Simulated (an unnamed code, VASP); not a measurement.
# Cross-check of Te2Pd between VASP and the unnamed code, part 2 of 2

One calculation is typed for both programs; each brings its own data sets. How far apart do they land? The cell is taken from a series of runs on this material, whose earlier steps may have relaxed, scaled, displaced or heated it; both programs get it as it stands.

VASP 6.6.1 and the unnamed code.

So far: Set-up; the unnamed code: zone-centre phonons, PBEsol.

## (3) VASP: zone-centre phonons, PBEsol

Level of this step: PBEsol; plane waves and PAW (Pd, Te) (VASP).

The same cell, functional and mesh now go to VASP, with its own data sets.

Lines of VASP's logs that name or quote its potential files are left out.

The input, INCAR:

```
SYSTEM = Te2Pd
PREC = Accurate
ENCUT = 500
EDIFF = 1E-08
NELM = 120
ISMEAR = 0
SIGMA = 0.01
LREAL = .FALSE.
ALGO = Normal
GGA = PS
NBANDS = 17
LASPH = .TRUE.
LORBIT = 11
LWAVE = .FALSE.
LCHARG = .FALSE.
ISIF = 2
IBRION = 8
GGA_COMPAT = .FALSE.
EFERMI = MIDGAP
NELMDL = -8
KPAR = 2
```

The input, POSCAR:

```
Te2Pd
1.0
    3.9643641270      0.0000000000      0.0000000000
   -1.9821820635      3.4675724443      0.0000000000
    0.0000000000      0.0000000000     30.4240000000
Pd Te
1 2
Direct
    0.0000000000      0.0000000000      0.3286878780
    0.3322316539      0.6644633078      0.3732040179
    0.6677683461      0.3355366922      0.2841717381
```

The input, KPOINTS:

```
Automatic mesh
0
Gamma
12 12 1
0 0 0
```

The projector-augmented-wave data sets are Pd and Te (PBE family, release 64).

The run is started by

```bash
> mpirun -np 2 vasp_std
```

Numbers of over 12 decimals in the logs are rounded to 6 here.

The log of the run:

```text
[banner, memory and clock lines left out]
running    2 mpi-ranks, on    1 nodes
 distrk:  each k-point on    1 cores,    2 groups
 distr:  one band on    1 cores,    1 groups

 POSCAR found type information on POSCAR PdTe
 POSCAR found :  2 types and       3 ions
|                                                                             |
|               ----> ADVICE to this user running VASP <----                  |
|                                                                             |
|     You enforced a specific xc type in the INCAR file but a different       |
|     [... a line on the potential file left out ...]
|     I HOPE YOU KNOW WHAT YOU ARE DOING!                                     |
|                                                                             |

 LDA part: xc-table for (Slater+PW92), standard interpolation
 POSCAR, INCAR and KPOINTS ok, starting setup
 FFT: planning ... GRIDC
 FFT: planning ... GRID_SOFT
 FFT: planning ... GRID
 WAVECAR not read
 entering main loop
       N       E                     dE             d eps       ncg     rms          rms(c)
DAV:   1     0.158107742716E+03    0.15811E+03   -0.62623E+03  1462   0.853E+02
DAV:   2     0.129314055860E+01   -0.15681E+03   -0.14892E+03  2308   0.151E+02
DAV:   3    -0.138340604735E+02   -0.15127E+02   -0.14994E+02  1751   0.586E+01
DAV:   4    -0.141368810619E+02   -0.30282E+00   -0.30262E+00  2281   0.978E+00
DAV:   5    -0.141399614153E+02   -0.30804E-02   -0.30803E-02  2288   0.978E-01
DAV:   6    -0.141400243217E+02   -0.62906E-04   -0.62906E-04  2331   0.937E-02
DAV:   7    -0.141400262221E+02   -0.19004E-05   -0.19003E-05  2333   0.153E-02
DAV:   8    -0.141400262874E+02   -0.65254E-07   -0.65176E-07  2329   0.204E-03    0.109E+01
DAV:   9    -0.138882976507E+02    0.25173E+00   -0.32370E+00  1483   0.180E+01    0.704E+00
DAV:  10    -0.137548487886E+02    0.13345E+00   -0.16412E+00  1744   0.142E+01    0.334E+00
DAV:  11    -0.136522715138E+02    0.10258E+00   -0.24816E-01  1925   0.542E+00    0.734E-01
DAV:  12    -0.136485729217E+02    0.36986E-02   -0.36121E-02  1950   0.149E+00    0.270E-01
DAV:  13    -0.136485923761E+02   -0.19454E-04   -0.19979E-03  1938   0.317E-01    0.182E-01
DAV:  14    -0.136486071494E+02   -0.14773E-04   -0.30018E-04  1901   0.129E-01    0.959E-02
[...]
DAV:  25    -0.136488739803E+02   -0.71856E-06   -0.33777E-09  1656   0.243E-04    0.115E-03
DAV:  26    -0.136488746529E+02   -0.67261E-06   -0.99621E-09  1530   0.794E-04    0.287E-04
DAV:  27    -0.136488750498E+02   -0.39688E-06   -0.20068E-09  1530   0.314E-04    0.172E-04
DAV:  28    -0.136488752678E+02   -0.21805E-06   -0.26974E-09  1518   0.336E-04    0.234E-04
DAV:  29    -0.136488753978E+02   -0.12997E-06   -0.38518E-10  1348   0.884E-05    0.117E-04
DAV:  30    -0.136488754229E+02   -0.25126E-07    0.46822E-10  1477   0.602E-05    0.486E-05
DAV:  31    -0.136488754389E+02   -0.15961E-07    0.48953E-10  1221   0.678E-05    0.204E-05
DAV:  32    -0.136488754428E+02   -0.39590E-08    0.57061E-10  1418   0.168E-05
   1 F= -.13648875E+02 E0= -.13648875E+02  d E =-.511644E-76
 Linear response reoptimize wavefunctions to high precision
DAV:   1    -0.136488754430E+02   -0.20509E-09    0.60201E-10  1487   0.562E-06
DAV:   2    -0.136488754430E+02    0.54570E-11    0.59706E-10  1345   0.197E-06
 Linear response DOF=           6
 Linear response progress:
  Degree of freedom:   1/  6
       N       E                     dE             d eps       ncg     rms          rms(c)
RMM:   1    -0.256744188254E+00   -0.25674E+00   -0.25353E-01  2647   0.342E+00
RMM:   2    -0.253645102189E+00    0.30991E-02   -0.65509E-03  2251   0.510E-01    0.183E-01
RMM:   3    -0.253731692252E+00   -0.86590E-04   -0.27201E-04  2195   0.113E-01    0.110E-01
RMM:   4    -0.254312903791E+00   -0.58121E-03   -0.54931E-04  2282   0.133E-01    0.201E-02
RMM:   5    -0.254219615211E+00    0.93289E-04   -0.21296E-05  2309   0.308E-02    0.102E-02
RMM:   6    -0.254171938156E+00    0.47677E-04   -0.95807E-06  2370   0.171E-02    0.175E-03
RMM:   7    -0.254171570544E+00    0.36761E-06   -0.85700E-07  2497   0.562E-03    0.146E-03
RMM:   8    -0.254165118571E+00    0.64520E-05   -0.52217E-08  2523   0.128E-03    0.957E-04
RMM:   9    -0.254153733068E+00    0.11386E-04   -0.73128E-08  2507   0.159E-03    0.217E-04
RMM:  10    -0.254154781338E+00   -0.10483E-05   -0.41349E-09  2547   0.413E-04    0.682E-05
RMM:  11    -0.254155454722E+00   -0.67338E-06   -0.21157E-09  2617   0.134E-04    0.106E-05
RMM:  12    -0.254155495635E+00   -0.40913E-07   -0.31849E-08  2634   0.354E-05    0.383E-06
RMM:  13    -0.254155525213E+00   -0.29579E-07   -0.15318E-08  2655   0.132E-05    0.418E-06
RMM:  14    -0.254155494947E+00    0.30267E-07   -0.54558E-09  2627   0.879E-06    0.902E-07
RMM:  15    -0.254155485938E+00    0.90090E-08   -0.25045E-09  2454   0.562E-06    0.274E-07
 first order change of Fermi-energy   0.14841E-02
 force on displaced ion       1 direction 1 : -10.904   0.000   0.000
 Linear response progress:
  Degree of freedom:   2/  6
       N       E                     dE             d eps       ncg     rms          rms(c)
RMM:   1    -0.256841463611E+00   -0.25684E+00   -0.25373E-01  2656   0.342E+00
RMM:   2    -0.253675569876E+00    0.31659E-02   -0.65964E-03  2254   0.511E-01    0.183E-01
[...]
RMM:  17    -0.254181133378E+00   -0.81469E-08    0.17458E-09  2208   0.493E-06    0.411E-07
 first order change of Fermi-energy   0.34174E-02
 force on displaced ion       1 direction 2 :  -0.000 -10.798   0.103
 Linear response progress:
  Degree of freedom:   3/  6
       N       E                     dE             d eps       ncg     rms          rms(c)
RMM:   1    -0.278505395515E+00   -0.27851E+00   -0.25529E-01  2738   0.342E+00
RMM:   2    -0.275155130250E+00    0.33503E-02   -0.68355E-03  2279   0.542E-01    0.187E-01
RMM:   3    -0.275170241684E+00   -0.15111E-04   -0.34245E-04  2299   0.135E-01    0.109E-01
RMM:   4    -0.275668073458E+00   -0.49783E-03   -0.70511E-04  2488   0.152E-01    0.268E-02
RMM:   5    -0.275631897504E+00    0.36176E-04   -0.34040E-05  2520   0.315E-02    0.156E-02
RMM:   6    -0.275577752873E+00    0.54145E-04   -0.13814E-05  2462   0.206E-02    0.544E-03
RMM:   7    -0.275559677732E+00    0.18075E-04   -0.12095E-06  2511   0.668E-03    0.159E-03
RMM:   8    -0.275541344716E+00    0.18333E-04   -0.24323E-07  2589   0.254E-03    0.411E-04
RMM:   9    -0.275541903912E+00   -0.55920E-06   -0.94053E-09  2643   0.553E-04    0.326E-04
RMM:  10    -0.275542400931E+00   -0.49702E-06   -0.20641E-09  2640   0.178E-04    0.206E-04
RMM:  11    -0.275543115111E+00   -0.71418E-06   -0.70940E-09  2628   0.199E-04    0.412E-05
RMM:  12    -0.275543213778E+00   -0.98666E-07   -0.12200E-08  2687   0.123E-04    0.246E-05
RMM:  13    -0.275543183346E+00    0.30432E-07    0.18709E-08  2596   0.760E-05    0.146E-05
RMM:  14    -0.275543156685E+00    0.26661E-07    0.12398E-08  2693   0.449E-05    0.131E-05
RMM:  15    -0.275543148631E+00    0.80541E-08    0.26409E-08  2685   0.259E-05    0.532E-06
 first order change of Fermi-energy   0.20334E-03
 force on displaced ion       1 direction 3 :  -0.000   0.102 -11.404
 Linear response progress:
  Degree of freedom:   4/  6
       N       E                     dE             d eps       ncg     rms          rms(c)
RMM:   1    -0.423455856459E-01   -0.42346E-01    0.35101E-02  6085   0.105E+00
RMM:   2    -0.418864392067E-01    0.45915E-03   -0.20575E-03  4142   0.238E-01    0.721E-02
RMM:   3    -0.418524643076E-01    0.33975E-04   -0.99054E-05  4120   0.589E-02    0.468E-02
RMM:   4    -0.418111452768E-01    0.41319E-04   -0.16050E-05  4316   0.241E-02    0.130E-02
RMM:   5    -0.418025185961E-01    0.86267E-05   -0.12100E-06  4455   0.706E-03    0.358E-03
RMM:   6    -0.417982594019E-01    0.42592E-05   -0.23244E-07  4513   0.253E-03    0.947E-04
RMM:   7    -0.417979568862E-01    0.30252E-06    0.31150E-08  4549   0.883E-04    0.592E-04
RMM:   8    -0.417977530155E-01    0.20387E-06   -0.15147E-08  4515   0.367E-04    0.223E-04
RMM:   9    -0.417976587442E-01    0.94271E-07   -0.19794E-09  4545   0.169E-04    0.272E-05
RMM:  10    -0.417976317268E-01    0.27017E-07   -0.67781E-10  4599   0.617E-05    0.111E-05
RMM:  11    -0.417976361504E-01   -0.44236E-08   -0.30386E-09  4561   0.248E-05    0.687E-06
 first order change of Fermi-energy  -0.91828E-03
 force on displaced ion       2 direction 1 :  -6.216  -0.000  -0.000
 Linear response progress:
  Degree of freedom:   5/  6
       N       E                     dE             d eps       ncg     rms          rms(c)
RMM:   1    -0.426099327490E-01   -0.42610E-01    0.34906E-02  3563   0.105E+00
RMM:   2    -0.420702510064E-01    0.53968E-03   -0.20884E-03  2411   0.241E-01    0.724E-02
RMM:   3    -0.420354295267E-01    0.34821E-04   -0.10242E-04  2397   0.600E-02    0.471E-02
RMM:   4    -0.419952696190E-01    0.40160E-04   -0.16686E-05  2517   0.243E-02    0.138E-02
RMM:   5    -0.419866004958E-01    0.86691E-05   -0.14939E-06  2592   0.848E-03    0.391E-03
RMM:   6    -0.419845301980E-01    0.20703E-05   -0.82804E-07  2626   0.432E-03    0.256E-03
RMM:   7    -0.419820529882E-01    0.24772E-05    0.38323E-09  2611   0.178E-03    0.662E-04
RMM:   8    -0.419817558482E-01    0.29714E-06   -0.30028E-08  2664   0.432E-04    0.346E-04
RMM:   9    -0.419816083290E-01    0.14752E-06    0.67185E-09  2634   0.214E-04    0.119E-04
RMM:  10    -0.419815401188E-01    0.68210E-07   -0.18693E-08  2658   0.960E-05    0.211E-05
RMM:  11    -0.419815272503E-01    0.12868E-07   -0.32140E-09  2664   0.423E-05    0.877E-06
RMM:  12    -0.419815353950E-01   -0.81447E-08   -0.19767E-10  2646   0.175E-05    0.420E-06
 first order change of Fermi-energy  -0.65699E+00
 force on displaced ion       2 direction 2 :   0.000  -6.137   0.037
 Linear response progress:
  Degree of freedom:   6/  6
       N       E                     dE             d eps       ncg     rms          rms(c)
RMM:   1    -0.750864447278E-01   -0.75086E-01    0.35031E-02  3364   0.102E+00
RMM:   2    -0.743798465828E-01    0.70660E-03   -0.16731E-03  2431   0.227E-01    0.134E-01
RMM:   3    -0.742675996384E-01    0.11225E-03   -0.11422E-04  2538   0.602E-02    0.895E-02
RMM:   4    -0.741863953813E-01    0.81204E-04   -0.62866E-05  2631   0.392E-02    0.232E-02
RMM:   5    -0.741704531006E-01    0.15942E-04   -0.21403E-05  2605   0.260E-02    0.115E-02
RMM:   6    -0.741807848315E-01   -0.10332E-04   -0.48635E-06  2593   0.137E-02    0.735E-03
RMM:   7    -0.741850196868E-01   -0.42349E-05   -0.76791E-07  2634   0.463E-03    0.149E-03
RMM:   8    -0.741860463490E-01   -0.10267E-05   -0.10884E-07  2639   0.182E-03    0.104E-03
RMM:   9    -0.741863510124E-01   -0.30466E-06   -0.80456E-08  2636   0.135E-03    0.642E-04
RMM:  10    -0.741879846120E-01   -0.16336E-05   -0.30699E-08  2621   0.406E-04    0.348E-04
RMM:  11    -0.741903234078E-01   -0.23388E-05   -0.58980E-08  2580   0.357E-04    0.134E-04
RMM:  12    -0.741922967507E-01   -0.19733E-05   -0.11541E-07  2682   0.344E-04    0.170E-04
RMM:  13    -0.741929139600E-01   -0.61721E-06   -0.19327E-07  2734   0.241E-04    0.538E-05
RMM:  14    -0.741931997432E-01   -0.28578E-06   -0.23686E-07  2729   0.631E-05    0.313E-05
RMM:  15    -0.741932509260E-01   -0.51183E-07   -0.11512E-07  2813   0.103E-04    0.179E-05
RMM:  16    -0.741932391171E-01    0.11809E-07   -0.10556E-07  2756   0.323E-05    0.273E-05
RMM:  17    -0.741932685830E-01   -0.29466E-07   -0.38712E-09  2824   0.333E-05    0.395E-06
RMM:  18    -0.741932794739E-01   -0.10891E-07   -0.34025E-08  2676   0.158E-05    0.989E-06
RMM:  19    -0.741932846271E-01   -0.51531E-08   -0.15074E-08  2479   0.110E-05    0.231E-06
 first order change of Fermi-energy  -0.18969E+00
 force on displaced ion       2 direction 3 :  -0.000   0.033  -7.543
 Linear response finished
```

Hardware: 2 MPI ranks of Intel Xeon Platinum 8259CL at 2.50GHz (Skylake/Cascade Lake), shared host.

Parts of OUTCAR (step 3):

```text
ion  position               nearest neighbor table
   1  0.000  0.000  0.329-   3 2.67   3 2.67   2 2.67   2 2.67   3 2.67   2 2.67
   2  0.332  0.664  0.373-   1 2.67   1 2.67   1 2.67   3 3.55   3 3.55   3 3.57
   3  0.668  0.336  0.284-   1 2.67   1 2.67   1 2.67   2 3.55   2 3.55   2 3.57

  LATTYP: Found a base centered orthorhombic cell.
 ALAT       =     3.9643641270
 B/A-ratio  =     1.7493713157
 C/A-ratio  =     7.6743707251

 Subroutine GETGRP returns: Found  4 space group operations
 (whereof  2 operations were pure point group operations)

The static configuration has the point symmetry C_1h.
 The point group associated with its full space group is C_2h.

 Found     43 irreducible k-points:

   k-points           NKPTS =     43   k-points in BZ     NKDIM =     43   number of bands    NBANDS=     17

   dimension x,y,z NGX =    30 NGY =   30 NGZ =  224
   dimension x,y,z NGXF=    60 NGYF=   60 NGZF=  448

   ENCUT  =  500.0 eV  36.75 Ry    6.06 a.u.   7.23  7.28 55.47*2*pi/ulx,y,z

   NELECT =      22.0000    total number of electrons

 k-points in reciprocal lattice and weights: Automatic mesh
   0.00000000  0.00000000  0.00000000       0.007
   0.08333333  0.00000000  0.00000000       0.028
   0.16666667  0.00000000  0.00000000       0.028
   0.25000000  0.00000000  0.00000000       0.028
   0.33333333  0.00000000  0.00000000       0.028
   0.41666667  0.00000000  0.00000000       0.028
   0.50000000  0.00000000  0.00000000       0.014
   0.00000000  0.08333333  0.00000000       0.014
   0.08333333  0.08333333  0.00000000       0.028
[...]
0.16666667  0.41666667  0.00000000       0.014
   0.00000000  0.50000000  0.00000000       0.007

 average (electrostatic) potential at core
       1 -83.8750       2 -96.9014       3 -96.9014

  Total       -0.1520535     -0.4621640     -0.0084518      0.0000000      0.0002717      0.0000000
  in kB       -0.5824943     -1.7704813     -0.0323777      0.0000000      0.0010409      0.0000000
  external PRESSURE =      -0.7951178 kB  Pullay stress =       0.0000000 kB

  energy-cutoff  :      500.00
  volume of cell :      418.23
      direct lattice vectors                 reciprocal lattice vectors
     3.964364127  0.000000000  0.000000000     0.252247263  0.144193094  0.000000000
    -1.982182064  3.467572444  0.000000000     0.000000000  0.288386188  0.000000000
     0.000000000  0.000000000 30.424000000     0.000000000  0.000000000  0.032868788

 POSITION                                       TOTAL-FORCE (eV/Angst)
 -----------------------------------------------------------------------------------
      0.00000      0.00000     10.00000         0.000000      0.000000      0.000000
      0.00000      2.30407     11.35436         0.000000      0.000068     -0.000380
      1.98218      1.16350      8.64564        -0.000000     -0.000068      0.000380
 -----------------------------------------------------------------------------------
    total drift:                               -0.000000     -0.000001     -0.000082

 Eigenvectors and eigenvalues of the dynamical matrix
 ----------------------------------------------------

   1 f  =    6.097140 THz    38.309463 2PiTHz  203.378713 cm-1    25.215735 meV
             X         Y         Z           dx          dy          dz
      0.000000  0.000000 10.000000     0.000000    0.135275   -0.828987
      0.000000  2.304075 11.354359    -0.000000   -0.061818    0.378707
      1.982182  1.163498  8.645641    -0.000000   -0.061818    0.378707

   2 f  =    5.957910 THz    37.434653 2PiTHz  198.734487 cm-1    24.639925 meV
             X         Y         Z           dx          dy          dz
      0.000000  0.000000 10.000000    -0.839905    0.000000    0.000000
      0.000000  2.304075 11.354359     0.383771   -0.000000   -0.000000
      1.982182  1.163498  8.645641     0.383771   -0.000000   -0.000000

   3 f  =    5.923620 THz    37.219205 2PiTHz  197.590708 cm-1    24.498114 meV
             X         Y         Z           dx          dy          dz
      0.000000  0.000000 10.000000    -0.000000   -0.829038   -0.135212
      0.000000  2.304075 11.354359     0.000000    0.378651    0.061887
      1.982182  1.163498  8.645641     0.000000    0.378651    0.061887

   4 f  =    4.238472 THz    26.631104 2PiTHz  141.380204 cm-1    17.528903 meV
             X         Y         Z           dx          dy          dz
      0.000000  0.000000 10.000000    -0.000000    0.000000    0.000000
      0.000000  2.304075 11.354359     0.000000   -0.005573    0.707085
      1.982182  1.163498  8.645641    -0.000000    0.005573   -0.707085

   5 f  =    3.654372 THz    22.961094 2PiTHz  121.896716 cm-1    15.113260 meV
             X         Y         Z           dx          dy          dz
      0.000000  0.000000 10.000000    -0.000000    0.000000   -0.000000
      0.000000  2.304075 11.354359    -0.707107   -0.000000    0.000000
      1.982182  1.163498  8.645641     0.707107    0.000000   -0.000000

   6 f  =    3.628145 THz    22.796308 2PiTHz  121.021896 cm-1    15.004796 meV
             X         Y         Z           dx          dy          dz
      0.000000  0.000000 10.000000     0.000000   -0.000000   -0.000000
      0.000000  2.304075 11.354359     0.000000   -0.707085   -0.005573
      1.982182  1.163498  8.645641    -0.000000    0.707085    0.005573

   7 f/i=    0.000733 THz     0.004607 2PiTHz    0.024456 cm-1     0.003032 meV
             X         Y         Z           dx          dy          dz
      0.000000  0.000000 10.000000    -0.000000   -0.539186    0.060546
      0.000000  2.304075 11.354359    -0.000000   -0.590273    0.066214
      1.982182  1.163498  8.645641    -0.000000   -0.590273    0.066214

   8 f/i=    0.001633 THz     0.010262 2PiTHz    0.054478 cm-1     0.006754 meV
             X         Y         Z           dx          dy          dz
      0.000000  0.000000 10.000000    -0.000000    0.060618    0.539289
      0.000000  2.304075 11.354359    -0.000000    0.066181    0.590226
      1.982182  1.163498  8.645641    -0.000000    0.066181    0.590226

   9 f/i=    0.001788 THz     0.011232 2PiTHz    0.059631 cm-1     0.007393 meV
             X         Y         Z           dx          dy          dz
      0.000000  0.000000 10.000000     0.542734   -0.000000    0.000000
      0.000000  2.304075 11.354359     0.593902   -0.000000    0.000000
      1.982182  1.163498  8.645641     0.593902   -0.000000    0.000000

 ELASTIC MODULI CONTR FROM IONIC RELAXATION (kBar)
 Direction    XX          YY          ZZ          XY          YZ          ZX
 --------------------------------------------------------------------------------
 XX        -121.7784    -61.3578   -109.5821      0.0000     56.0137     -0.0000
 YY         -61.3578   -118.3672   -109.0406      0.0000    -53.2054     -0.0000
 ZZ        -109.5821   -109.0406   -131.7389      0.0000      0.2841     -0.0000
 XY           0.0000      0.0000      0.0000    -38.5670     -0.0000     58.3692
 YZ          56.0137    -53.2054      0.2841     -0.0000   -101.5827      0.0000
 ZX          -0.0000     -0.0000     -0.0000     58.3692      0.0000    -88.3389
 --------------------------------------------------------------------------------
```

## (4) Comparison

Known differences besides the potentials themselves: fixed occupations in the unnamed code, narrow Gaussian smearing in VASP; the unnamed code cuts the interaction across the vacuum, VASP repeats the sheet without a dipole correction; the data sets hold 50 valence electrons in the unnamed code (on its PAW soft_1 files) and 22 in VASP; the cutoff is 420 eV in the unnamed code and 500 eV in VASP; the unnamed code makes its cores anew for this functional, VASP keeps those of its PBE data sets. Total energies have different zeros and are not compared.

Compared:

```csv
quantity,unnamed code,VASP,difference
optical mode 1 (cm⁻¹),121.1,121.0,+0.09 %
optical mode 2 (cm⁻¹),122.0,121.9,+0.06 %
optical mode 3 (cm⁻¹),141.1,141.4,-0.21 %
optical mode 4 (cm⁻¹),197.8,197.6,+0.09 %
optical mode 5 (cm⁻¹),199.1,198.7,+0.17 %
optical mode 6 (cm⁻¹),203.4,203.4,+0.03 %
```

Modes are paired by rising frequency, not by their patterns, so a pair may set unlike modes beside each other; they are those without the splitting of longitudinal modes. Where the cell holds vacuum, a pressure given here is an average over it and none of the material.

## (5) What came out

```
r.m.s. difference of the optical zone-centre modes, each program's sorted by frequency (zone-centre phonons, PBEsol) : 0.20 cm⁻¹
```

In words: The r.m.s. difference of the optical zone-centre modes, each program's sorted by frequency is 0.20 cm⁻¹ (zone-centre phonons, PBEsol). The data sets hold unlike numbers of valence electrons (50 in the unnamed code and 22 in VASP), so part of the differences may come from the potentials. Such differences can come from data sets, numerical settings and the points named under the comparisons, not from the functional's error against experiment.

[Lines on the potential files, build, host, timing and source positions are cut from VASP's logs without a mark.]

[Logs are printed without paths, hosts, clocks, repeated set-up lines and the standing remarks that a program may print on its own settings, such as how far it seeks lower states.]

[Hosts, paths, dates, database ids (printed as entryN), source tags and the programs' standing remarks are cut or masked in the printed files.]

[VASP runs that did not converge can be left out without a line of their own.]
